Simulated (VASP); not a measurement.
# TiAs (F-43m) in VASP: further runs

TiAs is run at these levels: PBEsol; tasks: single point.

Everything below comes from runs of VASP 6.6.1. Logs are shortened: lines on timing, memory, paths and dates and some standing lists are left out, and cuts for length are marked.

## Step 1: The cell of the first run

Symmetry: F-43m, No. 216, cubic system. The conventional cell has a = 5.649 Å, b = 5.649 Å, c = 5.649 Å, α = 90.00°, β = 90.00°, γ = 90.00°. Ti (site symmetry -43m) has 4 As at 2.45 Å within 3.2 Å. As (site symmetry -43m) has 4 Ti at 2.45 Å within 3.2 Å.

## Step 2: Single point, PBEsol (22.53 Å³/atom)

INCAR reads:

```
ALGO = Normal ; EDIFF = 1E-6
ENCUT = 520 ; GGA = PS
ISIF = 2 ; ISMEAR = 0
LASPH = True ; LCHARG = True
LELF = True ; LREAL = False
LVHAR = True ; LWAVE = False
NBANDS = 16 ; NELM = 80
PREC = Accurate ; SIGMA = 0.05
```

KPOINTS reads:

```
k-points
0
Gamma
  10 10 10
```

POSCAR reads:

```
TiAs
1.0
    0.0000000000      2.8245441110      2.8245441110
    2.8245441110      0.0000000000      2.8245441110
    2.8245441110      2.8245441110      0.0000000000
Ti As
1 1
Direct
    0.0000000000      0.0000000000      0.0000000000
    0.2500000000      0.2500000000      0.2500000000
```

Potentials or basis: VASP PAW PBE potentials, release 64 (Ti_sv, As).

The run is started by

```console
cat potpaw_PBE.64/Ti_sv/POTCAR potpaw_PBE.64/As/POTCAR > POTCAR
mpirun -np 1 vasp_std > vasp.out
```

OUTCAR:

```text
EDIFF = 1E-6
   ENCUT = 520
   GGA = PS
   ISIF = 2
   ISMEAR = 0
   LASPH = True
   LREAL = False
   NELM = 80
   PREC = Accurate

 ion  position               nearest neighbor table
   1  0.000  0.000  0.000-   2 2.45   2 2.45   2 2.45   2 2.45
   2  0.250  0.250  0.250-   1 2.45   1 2.45   1 2.45   1 2.45

  LATTYP: Found a face centered cubic cell.
 ALAT       =     5.6490882220

  Lattice vectors:

 A1 = (   0.0000000000,   2.8245441110,   2.8245441110)
 A2 = (   2.8245441110,   0.0000000000,   2.8245441110)
 A3 = (   2.8245441110,   2.8245441110,   0.0000000000)

Analysis of symmetry for initial positions (statically):
=====================================================================
 Subroutine PRICEL returns:
 Original cell was already a primitive cell.

 Routine SETGRP: Setting up the symmetry group for a
 face centered cubic supercell.

 Subroutine GETGRP returns: Found 24 space group operations
 (whereof 24 operations were pure point group operations)
 out of a pool of 48 trial point group operations.

The static configuration has the point symmetry T_d .

Analysis of symmetry for dynamics (positions and initial velocities):
=====================================================================
 Subroutine PRICEL returns:
 Original cell was already a primitive cell.

 Routine SETGRP: Setting up the symmetry group for a
 face centered cubic supercell.

 Subroutine GETGRP returns: Found 24 space group operations
 (whereof 24 operations were pure point group operations)
 out of a pool of 48 trial point group operations.

The dynamic configuration has the point symmetry T_d .

 Subroutine INISYM returns: Found 24 space group operations
 (whereof 24 operations are pure point group operations),
 and found     1 'primitive' translations

----------------------------------------------------------------------------------------

                                     Primitive cell

  volume of cell :      45.0687

  direct lattice vectors                    reciprocal lattice vectors
     0.000000000  2.824544111  2.824544111    -0.177019717  0.177019717  0.177019717
     2.824544111  0.000000000  2.824544111     0.177019717 -0.177019717  0.177019717
     2.824544111  2.824544111  0.000000000     0.177019717  0.177019717 -0.177019717

  length of vectors
     3.994508589  3.994508589  3.994508589     0.306607144  0.306607144  0.306607144

  position of ions in fractional coordinates (direct lattice)
     0.000000000  0.000000000  0.000000000
     0.250000000  0.250000000  0.250000000

  ion indices of the primitive-cell ions
   primitive index   ion index
                 1           1
                 2           2

----------------------------------------------------------------------------------------

 KPOINTS: k-points

Automatic generation of k-mesh.
 Grid dimensions read from file:
 generate k-points for:   10   10   10

 Generating k-lattice:

  Cartesian coordinates                     Fractional coordinates (reciprocal lattice)
    -0.017701972  0.017701972  0.017701972     0.100000000  0.000000000  0.000000000
     0.017701972 -0.017701972  0.017701972     0.000000000  0.100000000  0.000000000
     0.017701972  0.017701972 -0.017701972     0.000000000  0.000000000  0.100000000

  Length of vectors
     0.030660714  0.030660714  0.030660714

  Shift w.r.t. Gamma in fractional coordinates (k-lattice)
     0.000000000  0.000000000  0.000000000

 Subroutine IBZKPT returns following result:
 ===========================================

 Found     47 irreducible k-points:

 Following reciprocal coordinates:
            Coordinates               Weight
  0.000000  0.000000  0.000000      1.000000
  0.100000  0.000000  0.000000      8.000000
  0.200000  0.000000  0.000000      8.000000
  0.300000  0.000000  0.000000      8.000000
  0.400000  0.000000  0.000000      8.000000
  0.500000  0.000000  0.000000      4.000000
[... 16 lines left out ...]
  0.300000  0.300000  0.000000      6.000000
  0.400000  0.300000  0.000000     24.000000
 [... further k-points ...]
   k-points           NKPTS =     47   k-points in BZ     NKDIM =     47   number of bands    NBANDS=     16
   number of dos      NEDOS =    301   number of ions     NIONS =      2
   total plane-waves  NPLWV =  27000
   dimension x,y,z NGX =    30 NGY =   30 NGZ =   30
   dimension x,y,z NGXF=    60 NGYF=   60 NGZF=   60
   ions per type =               1   1
   NGX,Y,Z   is equivalent  to a cutoff of  12.49, 12.49, 12.49 a.u.
   NGXF,Y,Z  is equivalent  to a cutoff of  24.97, 24.97, 24.97 a.u.
 SYSTEM =  unknown system
   PREC   = accura    normal or accurate (medium, high low for compatibility)
   ISTART =      0    job   : 0-new  1-cont  2-samecut
   ICHARG =      2    charge: 1-file 2-atom 10-const
   ISPIN  =      1    spin polarized calculation?
   LNONCOLLINEAR =      F non collinear calculations
   LSORBIT =      F    spin-orbit coupling
   LASPH  =      T    aspherical Exc in radial PAW
   ENCUT  =  520.0 eV  38.22 Ry    6.18 a.u.   7.43  7.43  7.43*2*pi/ulx,y,z
   NELM   =     80;   NELMIN=  2; NELMDL= -5     # of ELM steps
   EDIFF  = 0.1E-05   stopping-criterion for ELM
   LREAL  =      F    real-space projection
   EDIFFG = 0.1E-04   stopping-criterion for IOM
   NSW    =      0    number of steps for IOM
   IBRION =     -1    ionic relax: 0-MD 1-quasi-New 2-CG
   NFREE  =      0    steps in history (QN), initial steepest desc. (CG)
   ISIF   =      2    stress and relaxation
   ISYM   =      2    0-nonsym 1-usesym 2-fastsym
   POTIM  = 0.5000    time-step for ionic-motion
   TEBEG  =    0.0;   TEEND  =   0.0 temperature during run
   PSTRESS=    0.0 pullay stress
   NELECT =      17.0000    total number of electrons
   NUPDOWN=      -1.0000    fix difference up-down
   EMIN   =  10.00;   EMAX   =-10.00  energy-range for DOS
   EFERMI =   0.00;   METHOD = LEGACY
   ISMEAR =     0;   SIGMA  =   0.05  broadening in eV -4-tet -1-fermi 0-gaus
   EFERMI_NEDOS =   21; number of points for ismear=-14 and -15
   IALGO  =     38    algorithm
   IMIX   =      4    mixing-type and parameters
     AMIX     =   0.40;   BMIX     =  1.00
     AMIX_MAG =   1.60;   BMIX_MAG =  1.00
  volume/ion in A,a.u.               =      22.53       152.07
  Fermi-wavevector in a.u.,A,eV,Ry     =   1.182858  2.235278 19.036648  1.399154
  Thomas-Fermi vector in A             =   2.319104
   LORBIT       =      0    0 simple, 1 ext, 2 COOP (PROOUT), +10 PAW based schemes
   GGA     = PS    functional components
   LHFCALC =     F    Hartree Fock is set to
   AEXX    =    0.0000 exact exchange contribution
   IVDW    =     0    specifies the selected vdW correction
   LEPSILON=     F    determine dielectric tensor
   LRPA    =     F    only Hartree local field effects (RPA)
 non-spin polarized calculation
 Gauss-broadening in eV      SIGMA  =   0.05
  energy-cutoff  :      520.00
  volume of cell :       45.07
 maximum number of plane-waves:      1243
 NGX is ok and might be reduce to    30
   NGX = 15   NGY = 15   NGZ = 15

 number of electron      17.0000006 magnetization

 Free energy of the ion-electron system (eV)
  ---------------------------------------------------
  ext. energy  EPLUGINS =         0.00000000
  ---------------------------------------------------
  free energy    TOTEN  =       -13.90530075 eV

  energy without entropy =      -13.90331045  energy(sigma->0) =      -13.90430560

 E-fermi :   4.9371     XC(G=0):  -9.9166

 val. band max:        4.9144747779   @ k =  -0.3000   0.3000   0.1000
 cond. band min:       4.9898428020   @ k =  -0.3000   0.3000   0.0000
 fundamental gap:      0.0753680241
 Fermi energy:         4.9371045165

 k-point     1 :       0.0000    0.0000    0.0000
  band No.  band energies     occupation
      1     -52.3325      2.00000
      2     -28.6944      2.00000
      3     -28.6944      2.00000
      4     -28.6944      2.00000
      5      -6.7137      2.00000
      6       2.3601      2.00000
[... 8 lines left out ...]
     15      12.5788      0.00000
     16      12.5788      0.00000

 k-point     2 :       0.1000    0.0000    0.0000
  band No.  band energies     occupation
      1     -52.3322      2.00000
      2     -28.6981      2.00000
      3     -28.6950      2.00000
      4     -28.6950      2.00000
      5      -6.6286      2.00000
      6       2.1553      2.00000
[... 8 lines left out ...]
     15      12.5492      0.00000
     16      12.7908      0.00000

 k-point     3 :       0.2000    0.0000    0.0000
  band No.  band energies     occupation
      1     -52.3316      2.00000
      2     -28.7078      2.00000
      3     -28.6964      2.00000
      4     -28.6964      2.00000
      5      -6.3949      2.00000
      6       1.6841      2.00000
[... 8 lines left out ...]
     15      12.4819      0.00000
     16      13.1948      0.00000

 k-point     4 :       0.3000    0.0000    0.0000
  band No.  band energies     occupation
      1     -52.3307      2.00000
      2     -28.7197      2.00000
      3     -28.6983      2.00000
      4     -28.6983      2.00000
      5      -6.0797      2.00000
      6       1.1784      2.00000
[... 8 lines left out ...]
     15      12.8114      0.00000
     16      13.3813      0.00000
[... 324 lines left out ...]
 k-point    22 :      -0.2000    0.2000    0.0000
  band No.  band energies     occupation
      1     -52.3305      2.00000
      2     -28.7186      2.00000
      3     -28.7048      2.00000
      4     -28.6982      2.00000
      5      -5.9734      2.00000
      6       1.2825      2.00000
[... 8 lines left out ...]
     15      12.0154      0.00000
     16      13.5444      0.00000

 k-point    23 :       0.3000    0.3000    0.0000
  band No.  band energies     occupation
      1     -52.3302      2.00000
      2     -28.7199      2.00000
      3     -28.7036      2.00000
      4     -28.7036      2.00000
      5      -5.8673      2.00000
      6       1.0348      2.00000
[... 8 lines left out ...]
     15      11.8793      0.00000
     16      15.0935      0.00000

 k-point    24 :       0.4000    0.3000    0.0000
  band No.  band energies     occupation
      1     -52.3297      2.00000
      2     -28.7254      2.00000
      3     -28.7063      2.00000
      4     -28.7053      2.00000
      5      -5.6451      2.00000
      6       0.8729      2.00000
[... 8 lines left out ...]
     15      11.9740      0.00000
     16      15.0789      0.00000

 [... further k-points ...]

------------------------ aborting loop because EDIFF is reached ----------------------------------------

  FORCE on cell =-STRESS in cart. coord.  units (eV):
  Direction    XX          YY          ZZ          XY          YZ          ZX
  --------------------------------------------------------------------------------------
  -------------------------------------------------------------------------------------
  Total        0.5610808      0.5610808      0.5610808      0.0000000      0.0000000      0.0000000
  in kB       19.9462332     19.9462332     19.9462332      0.0000000      0.0000000      0.0000000
  external PRESSURE =      19.9462332 kB  Pullay stress =       0.0000000 kB

 VOLUME and BASIS-vectors are now :
 -----------------------------------------------------------------------------
  energy-cutoff  :      520.00
  volume of cell :       45.07
      direct lattice vectors                 reciprocal lattice vectors
     0.000000000  2.824544111  2.824544111    -0.177019717  0.177019717  0.177019717
     2.824544111  0.000000000  2.824544111     0.177019717 -0.177019717  0.177019717
     2.824544111  2.824544111  0.000000000     0.177019717  0.177019717 -0.177019717

 POSITION                                       TOTAL-FORCE (eV/Angst)
 -----------------------------------------------------------------------------------
      0.00000      0.00000      0.00000        -0.000000      0.000000     -0.000000
      1.41227      1.41227      1.41227         0.000000     -0.000000      0.000000
 -----------------------------------------------------------------------------------
    total drift:                                0.000000      0.000000      0.000000

  FREE ENERGIE OF THE ION-ELECTRON SYSTEM (eV)
  ---------------------------------------------------
  free  energy   TOTEN  =       -13.9053007495 eV

  energy  without entropy=      -13.9033104501  energy(sigma->0) =      -13.90430560
```

It took 70 s on 1 thread of AMD EPYC 7R13, shared host; peak memory 0.16 GiB.

Results:

- Free energy: -13.9053 eV
- Pressure: 2.0 GPa
- Band gap on the k mesh: zero (an odd number of electrons rules out a gap without spin polarisation)

Caveat: the PAW data sets were made with another functional, which shifts forces and pressure a little.

(Continued in part 2 of 2.)

The gap in the log of VASP goes by the Fermi energy; the results here count the filled bands.